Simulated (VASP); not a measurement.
Crystal: CdPt3C.

```
CELL_PARAMETERS angstrom
4.05425 0.00000 0.00000
0.00000 4.05425 0.00000
0.00000 0.00000 4.05425
ATOMIC_POSITIONS crystal
Cd 0.50000 0.50000 0.50000
Pt 0.50000 0.00000 0.00000
Pt 0.00000 0.50000 0.00000
Pt 0.00000 0.00000 0.50000
C 0.00000 0.00000 0.00000
```

The cell comes from a database or a generator and needn't be the stable form of this composition.

* Program: VASP 6.6.1
* Task: relaxation of cell and atoms
* Functional: PBEsol
* Potentials or basis: VASP PAW PBE potentials, release 64 (Cd, Pt, C)
* Cutoff: 600 eV
* k mesh: 6 × 6 × 6
* Occupations: gaussian, width 0.1 eV
* Spin: no spin polarisation

At the start: pressure 24.7 GPa; volume 13.33 Å³/atom.

**Question.** How do energy, volume and symmetry change on relaxing?

**Answer.** Over 4 steps the energy falls by 86.2 meV/atom and the volume is 14.56 Å³/atom (+9.3 %); space group Pm-3m (No. 221, to 0.05 Å).

Step by step:
```
step  energy change (eV)  largest force (eV/Å)  pressure (GPa)  volume (Å³)
   1              0.0000                0.0000           24.70        66.64
   2              1.1676                0.0000          -26.57        88.48
   3             -0.4292                0.0000           -1.39        73.21
   4             -0.4312                0.0000           -0.20        72.82
```

Final structure:
```cif
data_structure
_symmetry_space_group_name_H-M 'P 1'
_symmetry_Int_Tables_number 1
_cell_length_a 4.1759
_cell_length_b 4.1759
_cell_length_c 4.1759
_cell_angle_alpha 90.000
_cell_angle_beta 90.000
_cell_angle_gamma 90.000
_cell_volume 72.82
loop_
_atom_site_label
_atom_site_type_symbol
_atom_site_fract_x
_atom_site_fract_y
_atom_site_fract_z
_atom_site_occupancy
Cd1 Cd 0.50000 0.50000 0.50000 1
Pt1 Pt 0.50000 0.00000 0.00000 1
Pt2 Pt 0.00000 0.50000 0.00000 1
Pt3 Pt 0.00000 0.00000 0.50000 1
C1 C 0.00000 0.00000 0.00000 1
```

Caveat: the PAW data sets were made with another functional, which shifts forces and pressure a little; the relaxation stopped at a loose force limit of 0.05 eV/Å, so its end isn't a converged minimum.

Run time: the PBEsol cell relaxation behind this (5 atoms in its input) took 80 s of wall time on one MPI rank of AMD EPYC 7R13 (Zen 3). Launch command: `mpirun -np 1 vasp_std > vasp.out`. The host was shared with other jobs, which can slow a run.
